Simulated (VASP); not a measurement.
# AlPF2 in VASP: notebook

One slab, AlPF2, is run at these levels: PBE+D3(BJ); tasks: single point.

Everything below comes from runs of VASP 6.6.1. Logs are shortened: lines on timing, memory, paths and dates and some standing lists are left out, and cuts for length are marked.

## 1. Starting point

The cell holds a slab with vacuum, 4 atoms: a = 3.973 Å, b = 3.973 Å, c = 32.000 Å, α = 90.00°, β = 90.00°, γ = 120.00°.

The cell was built by a generator and needn't be a form met in nature.

## 2. Single point, PBE+D3(BJ)

File INCAR:

```
SYSTEM = AlPF2
PREC     = Accurate       ! precision mode
ENCUT    = 520            ! plane-wave cutoff, eV
EDIFF    = 1E-6           ! SCF threshold, eV
ISMEAR   = 0              ! smearing method
SIGMA    = 0.02           ! smearing width, eV
LREAL    = .False.        ! projectors in reciprocal space
LASPH    = .True.         ! aspherical terms in the spheres
NELM     = 80             ! most SCF steps
ALGO     = Fast           ! electronic algorithm
ISIF     = 2              ! what is computed and relaxed
LWAVE    = .False.        ! write WAVECAR
LCHARG   = .False.        ! write CHGCAR
LDIPOL   = .True.       
IDIPOL   = 3            
DIPOL    = 0.5 0.5 0.501
GGA      = PE             ! functional
IVDW     = 12             ! dispersion correction
NBANDS   = 19             ! bands
```

File KPOINTS:

```
Automatic mesh
0
Gamma
  9 9 1
  0 0 0
```

File POSCAR:

```
AlPF2
1.0
    3.9730000000      0.0000000000      0.0000000000
   -1.9865000000      3.4407189292      0.0000000000
    0.0000000000      0.0000000000     32.0000000000
Al P F
1 1 2
Direct
    0.3333333333      0.6666666667      0.5122776140
    0.6666666667      0.3333333333      0.4895237646
    0.3333333333      0.6666666667      0.5629830444
    0.6666666667      0.3333333333      0.4396080444
```

Potentials or basis: VASP PAW PBE potentials, release 64 (Al, P, F).

Run with:

```
cat potpaw_PBE.64/Al/POTCAR potpaw_PBE.64/P/POTCAR potpaw_PBE.64/F/POTCAR > POTCAR
mpirun -np 1 vasp_std > vasp.out
```

OUTCAR:

```text
SYSTEM = AlPF2
   PREC = Accurate
   ENCUT = 520
   EDIFF = 1E-6
   ISMEAR = 0
   LREAL = .False.
   LASPH = .True.
   NELM = 80
   ISIF = 2
   GGA = PE
   IVDW = 12
 IVDW          = 12

 ion  position               nearest neighbor table
   1  0.333  0.667  0.512-   3 1.62   2 2.41   2 2.41   2 2.41
   2  0.667  0.333  0.490-   4 1.60   1 2.41   1 2.41   1 2.41
   3  0.333  0.667  0.563-   1 1.62
   4  0.667  0.333  0.440-   2 1.60

  LATTYP: Found a hexagonal cell.
 ALAT       =     3.9730000000
 C/A-ratio  =     8.0543669771

  Lattice vectors:

 A1 = (   3.9730000000,   0.0000000000,   0.0000000000)
 A2 = (  -1.9865000000,   3.4407189292,   0.0000000000)
 A3 = (   0.0000000000,   0.0000000000,  32.0000000000)

Analysis of symmetry for initial positions (statically):
=====================================================================
 Subroutine PRICEL returns:
 Original cell was already a primitive cell.

 Routine SETGRP: Setting up the symmetry group for a
 hexagonal supercell.

 Subroutine GETGRP returns: Found  6 space group operations
 (whereof  6 operations were pure point group operations)
 out of a pool of 24 trial point group operations.

The static configuration has the point symmetry C_3v.

Analysis of symmetry for dynamics (positions and initial velocities):
=====================================================================
 Subroutine PRICEL returns:
 Original cell was already a primitive cell.

 Routine SETGRP: Setting up the symmetry group for a
 hexagonal supercell.

 Subroutine GETGRP returns: Found  6 space group operations
 (whereof  6 operations were pure point group operations)
 out of a pool of 24 trial point group operations.

The dynamic configuration has the point symmetry C_3v.

 Subroutine INISYM returns: Found  6 space group operations
 (whereof  6 operations are pure point group operations),
 and found     1 'primitive' translations

----------------------------------------------------------------------------------------

                                     Primitive cell

  volume of cell :     437.4392

  direct lattice vectors                    reciprocal lattice vectors
     3.973000000  0.000000000  0.000000000     0.251698968  0.145318467  0.000000000
    -1.986500000  3.440718929  0.000000000     0.000000000  0.290636934  0.000000000
     0.000000000  0.000000000 32.000000000     0.000000000  0.000000000  0.031250000

  length of vectors
     3.973000000  3.973000000 32.000000000     0.290636934  0.290636934  0.031250000

  position of ions in fractional coordinates (direct lattice)
[... 82 lines left out ...]
   NUPDOWN=      -1.0000    fix difference up-down
   EMIN   =  10.00;   EMAX   =-10.00  energy-range for DOS
   EFERMI =   0.00;   METHOD = LEGACY
   ISMEAR =     0;   SIGMA  =   0.02  broadening in eV -4-tet -1-fermi 0-gaus
   EFERMI_NEDOS =   21; number of points for ismear=-14 and -15
   IALGO  =     68    algorithm
   IMIX   =      4    mixing-type and parameters
     AMIX     =   0.40;   BMIX     =  1.00
     AMIX_MAG =   1.60;   BMIX_MAG =  1.00
  volume/ion in A,a.u.               =     109.36       738.00
  Fermi-wavevector in a.u.,A,eV,Ry     =   0.604287  1.141937  4.968339  0.365163
  Thomas-Fermi vector in A             =   1.657584
   LORBIT       =      0    0 simple, 1 ext, 2 COOP (PROOUT), +10 PAW based schemes
   GGA     = PE    functional components
   LHFCALC =     F    Hartree Fock is set to
   AEXX    =    0.0000 exact exchange contribution
   IVDW    =    12    specifies the selected vdW correction
   LEPSILON=     F    determine dielectric tensor
   LRPA    =     F    only Hartree local field effects (RPA)
 non-spin polarized calculation
 RMM-DIIS sequential band-by-band and
 Gauss-broadening in eV      SIGMA  =   0.02
  energy-cutoff  :      520.00
  volume of cell :      437.44
 maximum number of plane-waves:     11885
 NGX is ok and might be reduce to    30
   NGX = 15   NGY = 15   NGZ =119

 dipolmoment           0.000000      0.000000     -0.000001 electrons x Angstroem

 number of electron      21.9999995 magnetization

 dipolmoment           0.000000      0.000000      0.137943 electrons x Angstroem

 Free energy of the ion-electron system (eV)
  ---------------------------------------------------
  ext. energy  EPLUGINS =         0.00000000
  ---------------------------------------------------
  free energy    TOTEN  =       -19.72826184 eV

  energy without entropy =      -19.72826184  energy(sigma->0) =      -19.72826184

 E-fermi :  -5.6681     XC(G=0):  -1.6690

 val. band max:       -5.8039353317   @ k =   0.0000   0.0000   0.0000
 cond. band min:      -4.4883831202   @ k =   0.0000   0.0000   0.0000
 fundamental gap:      1.3155522115
 Fermi energy:        -5.6680521365

 k-point     1 :       0.0000    0.0000    0.0000
  band No.  band energies     occupation
      1     -30.8193      2.00000
      2     -28.0864      2.00000
      3     -16.4983      2.00000
      4     -12.5306      2.00000
      5     -11.2481      2.00000
      6     -11.2481      2.00000
[... 241 lines left out ...]
      6     -11.6592      2.00000
[... 11 lines left out ...]
     18       5.2374      0.00000
     19       5.5483      0.00000

------------------------ aborting loop because EDIFF is reached ----------------------------------------

 vacuum level on the upper side and lower side of the slab       (xc-potential included)         0.842        -0.908

 Edisp (eV)   -0.36010

 E8    (eV) :    -0.1447

  FORCE on cell =-STRESS in cart. coord.  units (eV):
  Direction    XX          YY          ZZ          XY          YZ          ZX
  --------------------------------------------------------------------------------------
  -------------------------------------------------------------------------------------
  Total      -0.00464    -0.00464     4.18788    -0.00000     0.00000     0.00000
  in kB      -0.01698    -0.01698    15.33866    -0.00000     0.00000     0.00000
  external pressure =        5.10 kB  Pullay stress =        0.00 kB

 VOLUME and BASIS-vectors are now :
 -----------------------------------------------------------------------------
  energy-cutoff  :      520.00
  volume of cell :      437.44
      direct lattice vectors                 reciprocal lattice vectors
     3.973000000  0.000000000  0.000000000     0.251698968  0.145318467  0.000000000
    -1.986500000  3.440718929  0.000000000     0.000000000  0.290636934  0.000000000
     0.000000000  0.000000000 32.000000000     0.000000000  0.000000000  0.031250000

 POSITION                                       TOTAL-FORCE (eV/Angst)
 -----------------------------------------------------------------------------------
     -0.00000      2.29381     16.39288         0.000000     -0.000000     -1.068547
      1.98650      1.14691     15.66476         0.000000      0.000000      0.962046
     -0.00000      2.29381     18.01546         0.000000     -0.000000      1.324450
      1.98650      1.14691     14.06746        -0.000000      0.000000     -1.217949
 -----------------------------------------------------------------------------------
    total drift:                               -0.000000      0.000000      0.000576

  FREE ENERGIE OF THE ION-ELECTRON SYSTEM (eV)
  ---------------------------------------------------
  free  energy   TOTEN  =       -20.0883587327 eV

  energy  without entropy=      -20.0883587327  energy(sigma->0) =      -20.08835873

 vacuum level on the upper side and lower side of the slab         2.283         0.516
```

It took 2.6 min on 1 thread of Intel Xeon Platinum 8375C at 2.90GHz (Ice Lake), shared host; peak memory 0.53 GiB.

Results:

```yaml
Free_energy: -20.0884 eV
Largest_force: 1.324 eV/Å
Band_gap_on_the_k_mesh: 1.32 eV, direct
Dispersion_energy_per_atom: -0.090 eV
```

Forces in eV/Å, atoms in the order of the input:
```
Al   0.000  0.000 -1.069
P    0.000  0.000  0.962
F    0.000  0.000  1.324
F    0.000  0.000 -1.218
```

Expect the measured gap to be larger: semilocal functionals such as PBE lack the derivative discontinuity.

## 3. Single point, PBE+D3(BJ)

This run uses another cell than the first one, of 120.53 Å³/atom, 1.102 times its volume.

File INCAR:

```
SYSTEM = AlPF2
PREC = Accurate
ENCUT = 520
EDIFF = 1E-7
ISMEAR = 0
SIGMA = 0.02
LREAL = .False.
LASPH = .True.
NELM = 100
ALGO = Fast
ISIF = 2
LWAVE = .False.
LCHARG = .True.
LDIPOL = .True.
IDIPOL = 3
DIPOL = 0.5 0.5 0.501
GGA = PE
IVDW = 12
LELF = .True.
LVHAR = .True.
LVACPOTAV = .True.
NBANDS = 19
```

KPOINTS is that of step 2.

File POSCAR:

```
AlPF2
1.0
    4.1710000000      0.0000000000      0.0000000000
   -2.0855000000      3.6121919592      0.0000000000
    0.0000000000      0.0000000000     32.0000000000
Al P F
1 1 2
Direct
    0.3333333333      0.6666666667      0.5130064140
    0.6666666667      0.3333333333      0.4887425573
    0.3333333333      0.6666666667      0.5670767944
    0.6666666667      0.3333333333      0.4355142944
```

Potentials or basis: VASP PAW PBE potentials, release 64 (Al, P, F).

Run with:

```
cat potpaw_PBE.64/Al/POTCAR potpaw_PBE.64/P/POTCAR potpaw_PBE.64/F/POTCAR > POTCAR
mpirun -np 1 vasp_std > vasp.out
```

Wall time 2.9 min (1 thread of Intel Xeon Platinum 8375C at 2.90GHz (Ice Lake), shared host); peak memory 0.6 GiB.

Results (log left out):

```yaml
Free_energy: -19.8767 eV
Largest_force: 1.647 eV/Å
Band_gap_on_the_k_mesh: 1.61 eV, direct
Dispersion_energy_per_atom: -0.079 eV
Ionisation_potential_of_the_upper_face: 8.46 eV
```

Forces on the atoms (eV/Å):
```
Al   0.000  0.000  0.819
P    0.000  0.000 -0.835
F    0.000  0.000 -1.631
F    0.000  0.000  1.647
```

Levels at points of the mesh, in eV from the valence-band top:
```
           k point  band 7  band 8  band 9  band 10  band 11  band 12  band 13  band 14  band 15  band 16
(0.00, 0.00, 0.00)   -3.72   -2.56   -2.56     0.00     0.00     1.61     2.92     5.08     5.08     6.47
```

(Part 1 of 2 ends here.)
